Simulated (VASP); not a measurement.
Calculation: PBEsol GGA, VASP's PBE PAW potentials (set 64) (plane waves; VASP 6.6.1).

VASP input:

POSCAR:
```
FeCo
1.0
  2.8570000000   0.0000000000   0.0000000000
  0.0000000000   2.8570000000   0.0000000000
  0.0000000000   0.0000000000   2.8570000000
Co Fe
1 1
direct
  0.0000000000   0.0000000000   0.0000000000
  0.5000000000   0.5000000000   0.5000000000
```

### KPOINTS
```
Regular mesh
0
gamma
11 11 11
```

INCAR:
```
! general
SYSTEM   =  FeCo
PREC     =  Accurate
ENCUT    =  400
LREAL    =  F
LASPH    =  T   ! aspherical one-centre terms

! electronic loop
EDIFF    =  1E-6
NELM     =  100
ALGO     =  Normal   ! blocked Davidson
LMAXMIX  =  4

! smearing
ISMEAR   =  1   ! Methfessel-Paxton
SIGMA    =  0.1   ! width (eV)

! functional
GGA      =  PS   ! PBEsol

! spin
ISPIN    =  2   ! spin-polarised
MAGMOM   =  3.0 4.0

! ions
IBRION   =  2   ! conjugate gradients
NSW      =  60
ISIF     =  3
EDIFFG   =  -0.01   ! ionic stop

! output
LWAVE    =  F
LCHARG   =  F
LORBIT   =  10
```

POTCAR, in this order: Co Fe (PBE.64 set). Program: vasp_std.

Output of the run:

File OSZICAR:
```
       N       E                     dE             d eps       ncg     rms          rms(c)
DAV:   1     0.668142312536E+02    0.66814E+02   -0.66920E+03  3712   0.113E+03
DAV:   2    -0.164789464354E+02   -0.83293E+02   -0.76094E+02  3592   0.213E+02
DAV:   3    -0.184288896431E+02   -0.19499E+01   -0.19322E+01  4400   0.458E+01
DAV:   4    -0.184569586135E+02   -0.28069E-01   -0.28063E-01  4968   0.419E+00
DAV:   5    -0.184572018226E+02   -0.24321E-03   -0.24321E-03  4488   0.365E-01    0.164E+01
DAV:   6    -0.169075675942E+02    0.15496E+01   -0.11615E+01  3760   0.683E+01    0.808E+00
DAV:   7    -0.168067058556E+02    0.10086E+00   -0.17578E+00  4400   0.283E+01    0.712E+00
DAV:   8    -0.167242868343E+02    0.82419E-01   -0.13176E+00  4600   0.245E+01    0.499E+00
DAV:   9    -0.166704416405E+02    0.53845E-01   -0.18115E-01  5488   0.976E+00    0.182E+00
DAV:  10    -0.166561866961E+02    0.14255E-01   -0.11165E-02  5296   0.183E+00    0.438E-01
DAV:  11    -0.166561716244E+02    0.15072E-04   -0.69452E-04  4360   0.438E-01    0.133E-01
DAV:  12    -0.166561420571E+02    0.29567E-04   -0.15998E-04  4480   0.270E-01    0.594E-02
DAV:  13    -0.166561364664E+02    0.55906E-05   -0.33063E-05  5064   0.928E-02    0.287E-02
DAV:  14    -0.166561364660E+02    0.37767E-09   -0.14181E-05  4792   0.706E-02    0.120E-02
DAV:  15    -0.166561364994E+02   -0.33372E-07   -0.21470E-06  2160   0.289E-02
   1 F= -.16656136E+02 E0= -.16656377E+02  d E =-.166561E+02  mag=     4.5157
       N       E                     dE             d eps       ncg     rms          rms(c)
DAV:   1    -0.197706210329E+02   -0.31145E+01   -0.36675E+01  3584   0.104E+02    0.169E+01
DAV:   2    -0.209818487079E+02   -0.12112E+01   -0.29204E+01  3976   0.119E+02    0.270E+01
DAV:   3    -0.177635733590E+02    0.32183E+01   -0.20253E+01  4728   0.959E+01    0.174E+01
DAV:   4    -0.165723036844E+02    0.11913E+01   -0.39804E+00  5016   0.435E+01    0.506E+00
DAV:   5    -0.166430262093E+02   -0.70723E-01   -0.14987E-01  4512   0.507E+00    0.215E+00
DAV:   6    -0.166490016576E+02   -0.59754E-02   -0.33773E-02  5648   0.377E+00    0.973E-01
DAV:   7    -0.166466563639E+02    0.23453E-02   -0.31995E-03  4568   0.883E-01    0.470E-01
DAV:   8    -0.166458228462E+02    0.83352E-03   -0.11595E-03  4368   0.427E-01    0.136E-01
DAV:   9    -0.166458614966E+02   -0.38650E-04   -0.15696E-04  4432   0.234E-01    0.609E-02
DAV:  10    -0.166458463103E+02    0.15186E-04   -0.21497E-05  5408   0.923E-02    0.322E-02
DAV:  11    -0.166458416799E+02    0.46304E-05   -0.69339E-06  3096   0.628E-02    0.966E-03
DAV:  12    -0.166458414731E+02    0.20683E-06   -0.64125E-07  1832   0.119E-02
   2 F= -.16645841E+02 E0= -.16645722E+02  d E =0.102950E-01  mag=     4.3370
       N       E                     dE             d eps       ncg     rms          rms(c)
DAV:   1    -0.175453027762E+02   -0.89946E+00   -0.99968E+00  3584   0.592E+01    0.831E+00
DAV:   2    -0.184156702127E+02   -0.87037E+00   -0.11157E+01  4464   0.758E+01    0.192E+01
DAV:   3    -0.169527222597E+02    0.14629E+01   -0.10020E+01  4560   0.632E+01    0.785E+00
DAV:   4    -0.167378479597E+02    0.21487E+00   -0.58224E-01  5104   0.161E+01    0.230E+00
DAV:   5    -0.167278427758E+02    0.10005E-01   -0.35394E-02  4528   0.242E+00    0.103E+00
DAV:   6    -0.167179277535E+02    0.99150E-02   -0.18090E-02  5192   0.199E+00    0.299E-01
DAV:   7    -0.167180625799E+02   -0.13483E-03   -0.14944E-03  4248   0.582E-01    0.792E-02
DAV:   8    -0.167180858100E+02   -0.23230E-04   -0.97390E-05  4968   0.128E-01    0.420E-02
DAV:   9    -0.167180956752E+02   -0.98652E-05   -0.10565E-05  4232   0.608E-02    0.237E-02
DAV:  10    -0.167180975265E+02   -0.18513E-05   -0.45966E-06  3384   0.423E-02    0.343E-03
DAV:  11    -0.167180976854E+02   -0.15897E-06   -0.34454E-07  1856   0.607E-03
   3 F= -.16718098E+02 E0= -.16717993E+02  d E =-.619612E-01  mag=     4.3789
       N       E                     dE             d eps       ncg     rms          rms(c)
DAV:   1    -0.167184497716E+02   -0.35225E-03   -0.38539E-03  3584   0.113E+00    0.165E-01
DAV:   2    -0.167187303144E+02   -0.28054E-03   -0.40938E-03  4320   0.145E+00    0.358E-01
DAV:   3    -0.167182215981E+02    0.50872E-03   -0.40008E-03  4432   0.152E+00    0.162E-01
DAV:   4    -0.167181323806E+02    0.89217E-04   -0.27429E-04  5160   0.390E-01    0.418E-02
DAV:   5    -0.167181294168E+02    0.29638E-05   -0.11082E-05  3736   0.366E-02    0.151E-02
DAV:   6    -0.167181263802E+02    0.30366E-05   -0.20184E-06  2344   0.222E-02    0.274E-03
DAV:   7    -0.167181264306E+02   -0.50414E-07   -0.61716E-07  1792   0.954E-03
   4 F= -.16718126E+02 E0= -.16718033E+02  d E =-.619899E-01  mag=     4.3770
```

### OUTCAR
```
------------------------ aborting loop because EDIFF is reached ----------------------------------------
  FORCE on cell =-STRESS in cart. coord.  units (eV):
  Direction    XX          YY          ZZ          XY          YZ          ZX
  --------------------------------------------------------------------------------------
  Total       -0.0047987     -0.0047987     -0.0047987     -0.0000000     -0.0000000      0.0000000
  in kB       -0.3524535     -0.3524535     -0.3524535     -0.0000000     -0.0000000      0.0000000
  external PRESSURE =      -0.3524535 kB  Pullay stress =       0.0000000 kB
  volume of cell :       21.81
      direct lattice vectors                 reciprocal lattice vectors
     2.794119908 -0.000000000 -0.000000000     0.357894447  0.000000000 -0.000000000
    -0.000000000  2.794119908  0.000000000     0.000000000  0.357894447 -0.000000000
     0.000000000  0.000000000  2.794119908     0.000000000 -0.000000000  0.357894447
  FREE ENERGIE OF THE ION-ELECTRON SYSTEM (eV)
  ---------------------------------------------------
  free  energy   TOTEN  =       -16.7181264306 eV

  energy  without entropy=      -16.7178451271  energy(sigma->0) =      -16.71803266

 total charge

# of ion       s       p       d       tot
------------------------------------------
    1        0.506   0.554   7.273   8.333
    2        0.495   0.573   6.206   7.273
--------------------------------------------------
tot          1.000   1.127  13.478  15.606

 magnetization (x)

# of ion       s       p       d       tot
------------------------------------------
    1       -0.011  -0.051   1.776   1.714
    2       -0.004  -0.044   2.703   2.654
--------------------------------------------------
tot         -0.015  -0.096   4.479   4.368

 reached required accuracy - stopping structural energy minimisation
```
(Selected blocks of OUTCAR.)

### CONTCAR
```
FeCo
   1.00000000000000
     2.7941199080463344   -0.0000000000000000   -0.0000000000000000
    -0.0000000000000000    2.7941199080463344    0.0000000000000000
     0.0000000000000000    0.0000000000000000    2.7941199080463344
  Co              Fe
     1     1
Direct
     0.0000000000000000    0.0000000000000000    0.0000000000000000
     0.5000000000000000    0.5000000000000000    0.5000000000000000
```

Energy and stress use the plane-wave basis of the starting cell.

The structure comes from a measured FeCo entry (Pm-3m) of the Crystallography Open Database, whose conditions weren't checked. This run relaxes it. Symmetry was kept, so distortions that lower it aren't found.
